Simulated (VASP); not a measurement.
Output of a VASP run:

OSZICAR:
```
       N       E                     dE             d eps       ncg     rms          rms(c)
DAV:   1     0.183356078719E+02    0.18336E+02   -0.31870E+03   488   0.647E+02
DAV:   2    -0.704527943873E+01   -0.25381E+02   -0.24151E+02   592   0.901E+01
DAV:   3    -0.779961708904E+01   -0.75434E+00   -0.75434E+00   616   0.213E+01
DAV:   4    -0.780119509521E+01   -0.15780E-02   -0.15780E-02   672   0.108E+00
DAV:   5    -0.780119727771E+01   -0.21825E-05   -0.21825E-05   608   0.329E-02    0.295E+00
DAV:   6    -0.753462807294E+01    0.26657E+00   -0.56962E-01   512   0.351E+00    0.187E+00
DAV:   7    -0.749086274395E+01    0.43765E-01   -0.23369E-01   600   0.240E+00    0.935E-01
DAV:   8    -0.749028368867E+01    0.57906E-03   -0.95182E-03   536   0.707E-01    0.208E-01
DAV:   9    -0.749024823189E+01    0.35457E-04   -0.12738E-04   640   0.837E-02    0.125E-01
DAV:  10    -0.749026856712E+01   -0.20335E-04   -0.17296E-04   560   0.733E-02    0.272E-02
DAV:  11    -0.749026307736E+01    0.54898E-05   -0.23083E-05   536   0.236E-02    0.103E-02
DAV:  12    -0.749026319168E+01   -0.11433E-06   -0.20907E-06   424   0.852E-03
   1 F= -.74902632E+01 E0= -.74902632E+01  d E =-.749026E+01
```

### OUTCAR
```
------------------------ aborting loop because EDIFF is reached ----------------------------------------
  FORCE on cell =-STRESS in cart. coord.  units (eV):
  Direction    XX          YY          ZZ          XY          YZ          ZX
  --------------------------------------------------------------------------------------
  Total        0.0037469      0.0037469      0.0037469      0.0000000     -0.0000000      0.0000000
  in kB        0.1440402      0.1440402      0.1440402      0.0000000     -0.0000000      0.0000000
  external PRESSURE =       0.1440402 kB  Pullay stress =       0.0000000 kB
  volume of cell :       41.68
      direct lattice vectors                 reciprocal lattice vectors
     0.000000000  2.751832987  2.751832987    -0.181697073  0.181697073  0.181697073
     2.751832987  0.000000000  2.751832987     0.181697073 -0.181697073  0.181697073
     2.751832987  2.751832987  0.000000000     0.181697073  0.181697073 -0.181697073
 POSITION                                       TOTAL-FORCE (eV/Angst)
 -----------------------------------------------------------------------------------
      0.00000      0.00000      0.00000         0.000000     -0.000000      0.000000
      2.75183      2.75183      2.75183        -0.000000      0.000000     -0.000000
 -----------------------------------------------------------------------------------
    total drift:                                0.000000      0.000000      0.000000
  FREE ENERGIE OF THE ION-ELECTRON SYSTEM (eV)
  ---------------------------------------------------
  free  energy   TOTEN  =        -7.4902631917 eV

  energy  without entropy=       -7.4902631917  energy(sigma->0) =       -7.49026319

 reached required accuracy - stopping structural energy minimisation
```
(Selected blocks of OUTCAR.)

POSCAR:
```
MgSe
1
    0.0000000000     2.7518329873     2.7518329873
    2.7518329873     0.0000000000     2.7518329873
    2.7518329873     2.7518329873     0.0000000000
Mg Se
1 1
Direct
  0.0000000000   0.0000000000   0.0000000000
  0.5000000000   0.5000000000   0.5000000000
```

Q: Reconstruct the remaining input files.

A: This is not unique; one that fits is the input of the run itself, PBE GGA, plane waves, VASP's PBE PAW potentials (set 64).

**INCAR**
```
ISIF=3   ! ions, shape and volume
EDIFFG=-0.01   ! ionic stop
IBRION=2
ALGO=Normal   ! blocked Davidson
SIGMA=0.05
NELM=100   ! most electronic steps
PREC=Accurate
LASPH=T   ! aspherical one-centre terms
NSW=60
LREAL=F
LMAXMIX=4
ENCUT=400   ! plane-wave cut-off (eV)
GGA=PE   ! PBE
LCHARG=F
LWAVE=F
ISMEAR=0   ! Gaussian
SYSTEM=MgSe
EDIFF=1E-6   ! SCF stop (eV)
```

**KPOINTS**
```
Automatic mesh
0
G
 8 8 8
0 0 0
```

POTCAR, in this order: Mg Se (PBE.64 set). Program: vasp_std.

The compound is MgSe in the rock salt structure. It was relaxed first. The start is the result of an earlier pass.
